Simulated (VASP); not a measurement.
```
BiFeO3
1.0
    2.85916     1.65074     4.74375
   -2.85916     1.65074     4.74375
    0.00000    -3.30148     4.74375
Fe Bi O
2 2 6
Direct
  0.22334   0.22334   0.22334
  0.72334   0.72334   0.72334
  0.49893   0.49893   0.49893
  0.99893   0.99893   0.99893
  0.03615   0.88483   0.43368
  0.43368   0.03615   0.88483
  0.88483   0.43368   0.03615
  0.93368   0.38483   0.53615
  0.38483   0.53615   0.93368
  0.53615   0.93368   0.38483
```

Computed with PBE GGA + U (Dudarev), VASP's PBE PAW potentials (set 64) (plane waves; VASP). Run with 400 eV cut-off, 3×3×3 Γ-centred mesh, Gaussian smearing of 0.050 eV, potentials Fe Bi_d O, U − J: Fe 5.30 eV.

At this cut-off the stress carries a Pulay error, which pulls relaxed volumes low. The run has a spin-polarised start. Other spin orders were not tried in this run. The moments ended parallel (10 μB per cell), whereas BiFeO3's ground state is antiferromagnetic, so the stress is that of a ferromagnetic state.

Task: Give the stress tensor in GPa (positive for a compressed cell).

Result: 
```
-11.12    0.00    0.00
  0.00  -11.12    0.00
  0.00    0.00   -9.72
```
The pressure is its mean diagonal, -10.66 GPa.

The structure comes from a computed database's FeBiO3 entry; how it stands against other phases isn't given here. The cell is stretched well past its equilibrium volume, hence the large negative pressure, and was not relaxed at this level. The k-mesh is coarse (spacing up to 0.45 per Å, 2π included), so the numbers may not be converged in it.
